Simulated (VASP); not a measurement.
Given:

```
CELL_PARAMETERS angstrom
      2.33922    -4.05165     0.00000
      2.33922     4.05165     0.00000
      0.00000     0.00000     7.67084
ATOMIC_POSITIONS crystal
  Pb 0.00000 0.00000 0.00000
  I  0.33333 0.66667 0.24244
  I  0.66667 0.33333 0.75756
```

Level of theory: PBE GGA, VASP's PBE PAW potentials (set 64) (plane waves; VASP 6.6.1). Settings: 480 eV cut-off, 8×8×6 Γ-centred mesh, Gaussian smearing of 0.050 eV, potentials Pb_d I.

Without a dispersion term in the relaxation, distances and binding between the weakly bound layers, chains or molecules are unreliable, and so is what depends on them. Unless said otherwise, spin-orbit coupling is left out, though it shifts the bands of the heavy elements here.

Each row applies one change to this cell, which was relaxed at other settings and keeps the small stress of the first row; at a fixed cut-off the stress holds a Pulay part, so it need not integrate to ΔE exactly. The first row is a single point, with the ions not relaxed again at these settings, and its stress lies off the trend of the other rows. Stress is in GPa, positive when the cell is compressed.

```
change                                            ΔE (meV/atom)    σxx    σyy    σzz  largest shear component, with its sign (GPa)
------------------------------------------------  -------------  -----  -----  -----  --------------------------------------------
none                                                        0.0  -0.05  -0.05  -0.01                                          0.00
isotropic strain of +0.5 % with the ions relaxed            0.1  -0.13  -0.13   0.02                                          0.00
isotropic strain of -0.5 % with the ions relaxed            0.3   0.13   0.13   0.08                                          0.00
isotropic strain of +1.0 % with the ions relaxed            0.6  -0.25  -0.25   0.00                                          0.00
isotropic strain of -1.0 % with the ions relaxed            1.1   0.27   0.27   0.12                                          0.00
isotropic strain of +1.5 % with the ions relaxed            1.5  -0.36  -0.36  -0.02                                          0.00
isotropic strain of -1.5 % with the ions relaxed            2.4   0.42   0.42   0.17                                          0.00
isotropic strain of +2.0 % with the ions relaxed            2.7  -0.46  -0.46  -0.03                                          0.00
isotropic strain of -2.0 % with the ions relaxed            4.2   0.58   0.58   0.22                                          0.00
isotropic strain of +2.5 % with the ions relaxed            4.3  -0.56  -0.56  -0.05                                          0.00
isotropic strain of -2.5 % with the ions relaxed              …      …      …      …                                             …
isotropic strain of +3.0 % with the ions relaxed              …      …      …      …                                             …
isotropic strain of -3.0 % with the ions relaxed            9.6   0.96   0.96   0.41                                          0.00
```

Problem. What belongs in the gaps?

Solution. 
- isotropic strain of -2.5 % with the ions relaxed, ΔE (meV/atom): 6.6
- isotropic strain of -2.5 % with the ions relaxed, σxx: 0.77
- isotropic strain of -2.5 % with the ions relaxed, σyy: 0.77
- isotropic strain of -2.5 % with the ions relaxed, σzz: 0.32
- isotropic strain of -2.5 % with the ions relaxed, largest shear component, with its sign (GPa): 0.00
- isotropic strain of +3.0 % with the ions relaxed, ΔE (meV/atom): 6.3
- isotropic strain of +3.0 % with the ions relaxed, σxx: -0.66
- isotropic strain of +3.0 % with the ions relaxed, σyy: -0.66
- isotropic strain of +3.0 % with the ions relaxed, σzz: -0.06
- isotropic strain of +3.0 % with the ions relaxed, largest shear component, with its sign (GPa): 0.00

Failed runs are left out, and for metals the shear rows, which the mesh's noise covers.

The compound is PbI2 in the 1T layered structure.
